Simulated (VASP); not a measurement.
These are PBEsol GGA, VASP's PBE PAW potentials (set 64) (plane waves; VASP) values and carry that method's errors. For the alloy's cell: Settings: 520 eV cut-off, 14×14×4 Γ-centred mesh, tetrahedra with Blöchl corrections, potentials V_sv N Nb_sv.

| end member | E (eV/atom) | V (Å³/atom) | gap (eV) |
|---|---|---|---|
| NbN (rock salt) | -10.9512 | 10.48 | 0.00 |
| VN (rock salt) | -10.2810 | 8.46 | 0.00 |

An ordered cell with a fraction 0.25 of the second end member relaxes to

```
Nb3VN4
1.0
    0.00000     2.15518     2.15518
    2.15518     0.00000     2.15518
    8.61459     8.61459     0.00612
V N Nb
1 4 3
Direct
  0.00000   0.00000   0.00000
  0.51737   0.51737   0.11197
  0.50685   0.50685   0.36986
  0.49315   0.49315   0.63014
  0.48263   0.48263   0.88803
  0.01187   0.01187   0.24109
  0.00000   0.00000   0.50000
  0.98813   0.98813   0.75891
```

**Question.** Estimate the mixing energy, the deviation from a linear volume and the gap.

**Answer.** Its energy is -10.7619 eV/atom, so the mixing energy is 22 meV/atom. The volume of 10.00 Å³/atom lies +0.2 % from the linear mean. The cell is without a gap at this level.
